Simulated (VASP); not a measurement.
# Si (R-3m) in VASP: further runs

Runs on Si. Level: PBEsol. Tasks: relaxation of cell and atoms, single point.

Program: VASP 6.6.1. These are calculated values, not measurements. Logs are shortened: lines on timing, memory, paths and dates and some standing lists are left out, and cuts for length are marked.

### Step 1. The crystal as given

It takes space group R-3m (No. 166, trigonal). Conventional cell: a = 3.226 Å, b = 3.226 Å, c = 23.390 Å, α = 90.00°, β = 90.00°, γ = 120.00°. Si (site symmetry -3m) is surrounded by 12 Si at 3.20 to 3.23 Å. Si (site symmetry 3m) is surrounded by 12 Si at 3.20 to 3.23 Å.

The cell was built by a generator and needn't be a form met in nature.

### Step 2. Relaxation of cell and atoms, PBEsol

The input, INCAR:

```
SYSTEM = Si
PREC = Accurate
ENCUT = 600
EDIFF = 1E-7
ISMEAR = 0
SIGMA = 0.1
LREAL = .FALSE.
LASPH = .TRUE.
NELM = 100
ALGO = Normal
ISIF = 3
LWAVE = .FALSE.
LCHARG = .FALSE.
GGA = PS
IBRION = 2
NSW = 90
EDIFFG = -0.04
```

The input, KPOINTS:

```
Automatic mesh
0
G
  6 6 6
  0 0 0
```

The input, POSCAR:

```
Si
1.0
    1.6132183877      0.9313920704      7.7965832421
   -1.6132183877      0.9313920704      7.7965832421
    0.0000000000     -1.8627841408      7.7965832421
Si
3
Direct
    0.0000000000      0.0000000000      0.0000000000
    0.2222200000      0.2222200000      0.2222200000
    0.7777800000      0.7777800000      0.7777800000
```

Potentials or basis: VASP PAW PBE potentials, release 64 (Si).

Launch:

```bash
$ cat potpaw_PBE.64/Si/POTCAR > POTCAR
$ mpirun -np 1 vasp_std > vasp.out
```

OUTCAR:

```text
SYSTEM = Si
   PREC = Accurate
   ENCUT = 600
   EDIFF = 1E-7
   ISMEAR = 0
   LREAL = .FALSE.
   LASPH = .TRUE.
   NELM = 100
   ISIF = 3
   GGA = PS
   IBRION = 2
   NSW = 90
   EDIFFG = -0.04

 ion  position               nearest neighbor table
   1  0.000  0.000  0.000-
   2  0.222  0.222  0.222-
   3  0.778  0.778  0.778-

  LATTYP: Found a trigonal (rhomboedric) cell.
 ALAT       =     8.0160261356
 COS(alpha) =     0.9189975651

  Lattice vectors:

 A1 = (   1.6132183877,   0.9313920704,   7.7965832421)
 A2 = (  -1.6132183877,   0.9313920704,   7.7965832421)
 A3 = (   0.0000000000,  -1.8627841408,   7.7965832421)

Analysis of symmetry for initial positions (statically):
=====================================================================
 Subroutine PRICEL returns:
 Original cell was already a primitive cell.

 Routine SETGRP: Setting up the symmetry group for a
 trigonal (rhombohedral) supercell.

 Subroutine GETGRP returns: Found 12 space group operations
 (whereof 12 operations were pure point group operations)
 out of a pool of 12 trial point group operations.

The static configuration has the point symmetry D_3d.

Analysis of symmetry for dynamics (positions and initial velocities):
=====================================================================
 Subroutine PRICEL returns:
 Original cell was already a primitive cell.

 Routine SETGRP: Setting up the symmetry group for a
 trigonal (rhombohedral) supercell.

 Subroutine GETGRP returns: Found 12 space group operations
 (whereof 12 operations were pure point group operations)
 out of a pool of 12 trial point group operations.

The dynamic configuration has the point symmetry D_3d.

 Subroutine INISYM returns: Found 12 space group operations
 (whereof 12 operations are pure point group operations),
 and found     1 'primitive' translations

----------------------------------------------------------------------------------------

                                     Primitive cell

  volume of cell :      70.2880

  direct lattice vectors                    reciprocal lattice vectors
     1.613218388  0.931392070  7.796583242     0.309939438  0.178943618  0.042753771
    -1.613218388  0.931392070  7.796583242    -0.309939438  0.178943618  0.042753771
     0.000000000 -1.862784141  7.796583242     0.000000000 -0.357887236  0.042753771

  length of vectors
     8.016026136  8.016026136  8.016026136     0.360431905  0.360431905  0.360431905

  position of ions in fractional coordinates (direct lattice)
     0.000000000  0.000000000  0.000000000
     0.222220000  0.222220000  0.222220000
     0.777780000  0.777780000  0.777780000

  ion indices of the primitive-cell ions
   primitive index   ion index
                 1           1
                 2           2
                 3           3

----------------------------------------------------------------------------------------

 KPOINTS: Automatic mesh

Automatic generation of k-mesh.
 Grid dimensions read from file:
 generate k-points for:    6    6    6

 Generating k-lattice:

  Cartesian coordinates                     Fractional coordinates (reciprocal lattice)
     0.051656573  0.029823936  0.007125628     0.166666667 -0.000000000  0.000000000
    -0.051656573  0.029823936  0.007125628    -0.000000000  0.166666667  0.000000000
     0.000000000 -0.059647873  0.007125628     0.000000000  0.000000000  0.166666667

  Length of vectors
     0.060071984  0.060071984  0.060071984

  Shift w.r.t. Gamma in fractional coordinates (k-lattice)
     0.000000000  0.000000000  0.000000000

 Subroutine IBZKPT returns following result:
 ===========================================

 Found     32 irreducible k-points:

 Following reciprocal coordinates:
            Coordinates               Weight
  0.000000  0.000000  0.000000      1.000000
  0.166667 -0.000000  0.000000      6.000000
  0.333333  0.000000  0.000000      6.000000
  0.500000  0.000000  0.000000      3.000000
  0.166667  0.166667  0.000000      6.000000
  0.333333  0.166667  0.000000     12.000000
[... 16 lines left out ...]
  0.500000  0.500000  0.166667      6.000000
 -0.333333  0.500000  0.166667     12.000000
 [... further k-points ...]
   k-points           NKPTS =     32   k-points in BZ     NKDIM =     32   number of bands    NBANDS=     10
   number of dos      NEDOS =    301   number of ions     NIONS =      3
   total plane-waves  NPLWV = 262144
   dimension x,y,z NGX =    64 NGY =   64 NGZ =   64
   dimension x,y,z NGXF=   128 NGYF=  128 NGZF=  128
   ions per type =               3
   NGX,Y,Z   is equivalent  to a cutoff of  13.27, 13.27, 13.27 a.u.
   NGXF,Y,Z  is equivalent  to a cutoff of  26.55, 26.55, 26.55 a.u.
 SYSTEM =  Si
   PREC   = accura    normal or accurate (medium, high low for compatibility)
   ISTART =      0    job   : 0-new  1-cont  2-samecut
   ICHARG =      2    charge: 1-file 2-atom 10-const
   ISPIN  =      1    spin polarized calculation?
   LNONCOLLINEAR =      F non collinear calculations
   LSORBIT =      F    spin-orbit coupling
   LASPH  =      T    aspherical Exc in radial PAW
   ENCUT  =  600.0 eV  44.10 Ry    6.64 a.u.  16.01 16.01 16.01*2*pi/ulx,y,z
   NELM   =    100;   NELMIN=  2; NELMDL= -5     # of ELM steps
   EDIFF  = 0.1E-06   stopping-criterion for ELM
   LREAL  =      F    real-space projection
   EDIFFG = -.4E-01   stopping-criterion for IOM
   NSW    =     90    number of steps for IOM
   IBRION =      2    ionic relax: 0-MD 1-quasi-New 2-CG
   NFREE  =      1    steps in history (QN), initial steepest desc. (CG)
   ISIF   =      3    stress and relaxation
   ISYM   =      2    0-nonsym 1-usesym 2-fastsym
   POTIM  = 0.5000    time-step for ionic-motion
   TEBEG  =    0.0;   TEEND  =   0.0 temperature during run
   PSTRESS=    0.0 pullay stress
   NELECT =      12.0000    total number of electrons
   NUPDOWN=      -1.0000    fix difference up-down
   EMIN   =  10.00;   EMAX   =-10.00  energy-range for DOS
   EFERMI =   0.00;   METHOD = LEGACY
   ISMEAR =     0;   SIGMA  =   0.10  broadening in eV -4-tet -1-fermi 0-gaus
   EFERMI_NEDOS =   21; number of points for ismear=-14 and -15
   IALGO  =     38    algorithm
   IMIX   =      4    mixing-type and parameters
     AMIX     =   0.40;   BMIX     =  1.00
     AMIX_MAG =   1.60;   BMIX_MAG =  1.00
  volume/ion in A,a.u.               =      23.43       158.11
  Fermi-wavevector in a.u.,A,eV,Ry     =   0.908186  1.716223 11.222111  0.824802
  Thomas-Fermi vector in A             =   2.032082
   LORBIT       =      0    0 simple, 1 ext, 2 COOP (PROOUT), +10 PAW based schemes
   GGA     = PS    functional components
   LHFCALC =     F    Hartree Fock is set to
   AEXX    =    0.0000 exact exchange contribution
   IVDW    =     0    specifies the selected vdW correction
   LEPSILON=     F    determine dielectric tensor
   LRPA    =     F    only Hartree local field effects (RPA)
 conjugate gradient relaxation of ions
 non-spin polarized calculation
 Gauss-broadening in eV      SIGMA  =   0.10
  energy-cutoff  :      600.00
  volume of cell :       70.29
 maximum number of plane-waves:      2369
   NGX = 31   NGY = 31   NGZ = 31

--------------------------------------- Ionic step        1  -------------------------------------------

 number of electron      12.0000000 magnetization

 Free energy of the ion-electron system (eV)
  ---------------------------------------------------
  ext. energy  EPLUGINS =         0.00000000
  ---------------------------------------------------
  free energy    TOTEN  =       -13.66637309 eV

  energy without entropy =      -13.64840209  energy(sigma->0) =      -13.65738759

 E-fermi :   4.7553     XC(G=0):  -9.4090

 val. band max:        4.7453065765   @ k =   0.5000   0.3333  -0.0000
 cond. band min:       4.7572453789   @ k =  -0.3333   0.3333   0.3333
 fundamental gap:      0.0119388024
 Fermi energy:         4.7553024177

 k-point     1 :       0.0000    0.0000    0.0000
  band No.  band energies     occupation
      1      -5.8857      2.00000
      2      -3.6349      2.00000
      3      -3.6237      2.00000
      4       3.5530      2.00000
      5       3.5627      2.00000
      6       9.9275      0.00000
      7       9.9275      0.00000
      8       9.9870      0.00000
      9       9.9870      0.00000
     10      11.0466      0.00000
[... 724 lines left out ...]
  FREE ENERGIE OF THE ION-ELECTRON SYSTEM (eV)
  ---------------------------------------------------
  free  energy   TOTEN  =       -15.9142578768 eV

  energy  without entropy=      -15.9088196617  energy(sigma->0) =      -15.91153877

[... ionic steps 4 to 7 ...]

--------------------------------------- Ionic step        8  -------------------------------------------

 number of electron      12.0000000 magnetization

------------------------ aborting loop because EDIFF is reached ----------------------------------------

  FORCE on cell =-STRESS in cart. coord.  units (eV):
  Direction    XX          YY          ZZ          XY          YZ          ZX
  --------------------------------------------------------------------------------------
  -------------------------------------------------------------------------------------
  Total       -0.0229337     -0.0229337      0.0127557      0.0000000     -0.0000000      0.0000000
  in kB       -0.8585607     -0.8585607      0.4775312      0.0000000     -0.0000000      0.0000000
  external PRESSURE =      -0.4131967 kB  Pullay stress =       0.0000000 kB
[... 59 lines left out ...]
  energy  without entropy=      -15.9616338881  energy(sigma->0) =      -15.96541517

--------------------------------------- Ionic step       10  -------------------------------------------

 number of electron      12.0000000 magnetization

 Free energy of the ion-electron system (eV)
  ---------------------------------------------------
  ext. energy  EPLUGINS =         0.00000000
  ---------------------------------------------------
  free energy    TOTEN  =       -15.96946562 eV

  energy without entropy =      -15.96197558  energy(sigma->0) =      -15.96572060

 E-fermi :  10.1750     XC(G=0): -11.2991

 val. band max:       10.0535803392   @ k =  -0.3333   0.5000   0.3333
 cond. band min:      10.1822075830   @ k =  -0.3333   0.1667   0.0000
 fundamental gap:      0.1286272438
 Fermi energy:        10.1750447248

 k-point     1 :       0.0000    0.0000    0.0000
  band No.  band energies     occupation
      1      -4.2905      2.00000
      2      -0.6796      2.00000
      3      -0.5967      2.00000
      4       9.8837      1.99996
      5       9.9557      1.99808
      6      17.6020      0.00000
      7      17.6020      0.00000
      8      17.8670      0.00000
      9      17.8670      0.00000
     10      19.4349      0.00000
[... 329 lines left out ...]
  FREE ENERGIE OF THE ION-ELECTRON SYSTEM (eV)
  ---------------------------------------------------
  free  energy   TOTEN  =       -15.9694656176 eV

  energy  without entropy=      -15.9619755817  energy(sigma->0) =      -15.96572060

 reached required accuracy - stopping structural energy minimisation
```

Run time: 5.7 min. Hardware: 1 thread of Intel Xeon 6975P-C (Granite Rapids), shared host; peak memory 0.58 GiB.

What came out:

| Quantity | Value |
| --- | --- |
| Free energy | -15.9695 eV |
| Relaxed volume | 14.26 Å³/atom |
| Relaxed cell | a = 6.493 Å, b = 6.493 Å, c = 6.493 Å, α = 24.93°, β = 24.93°, γ = 24.93° |
| Space group after relaxing (to 0.05 Å) | R-3m (No. 166) |
| Energy gained by relaxing | 767.7 meV/atom |
| Ionic steps | 10 |
| Pressure after relaxing | 0.0 GPa |
| Largest force after relaxing | 0.010 eV/Å |
| Band gap on the k mesh | none (metal or under the smearing width) |

Forces in eV/Å, atoms in the order of the input:
```
Si   0.000  0.000  0.000
Si   0.000  0.000  0.010
Si   0.000  0.000 -0.010
```

The path:
| step | energy change (eV) | largest force (eV/Å) | pressure (GPa) | volume (Å³) |
| --- | --- | --- | --- | --- |
| 1 | 0.0000 | 0.0309 | -16.39 | 70.29 |
| 2 | -2.0362 | 0.0961 | -9.52 | 48.61 |
| 3 | -2.2479 | 0.0498 | -1.24 | 43.20 |
| 4 | -2.2517 | 0.0408 | 0.75 | 42.33 |
| 5 | -2.2977 | 0.0751 | 1.87 | 42.01 |
| 6 | -2.2983 | 0.0665 | 1.74 | 42.03 |
| 7 | -2.3023 | 0.0531 | -0.47 | 42.99 |
| 8 | -2.3026 | 0.0552 | -0.04 | 42.80 |
| 9 | -2.3028 | 0.0414 | -0.05 | 42.79 |
| 10 | -2.3031 | 0.0105 | -0.05 | 42.79 |

Final structure:
```xyz
3
Lattice="1.4015 0.8092 6.2881 -1.4015 0.8092 6.2881 0.0000 -1.6183 6.2881" Properties=species:S:1:pos:R:3 pbc="T T T"
Si    0.0000    0.0000   18.8643
Si    0.0000    0.0000    4.2037
Si    0.0000    0.0000   14.6605
```

Caveat: the k mesh is coarse (spacing up to 0.38 Å⁻¹), so the values aren't converged; the volume moved by over 15 % at a fixed basis, so the end points are rough; the PAW data sets were made with another functional, which shifts forces and pressure a little.

[end of part 1 of 2]
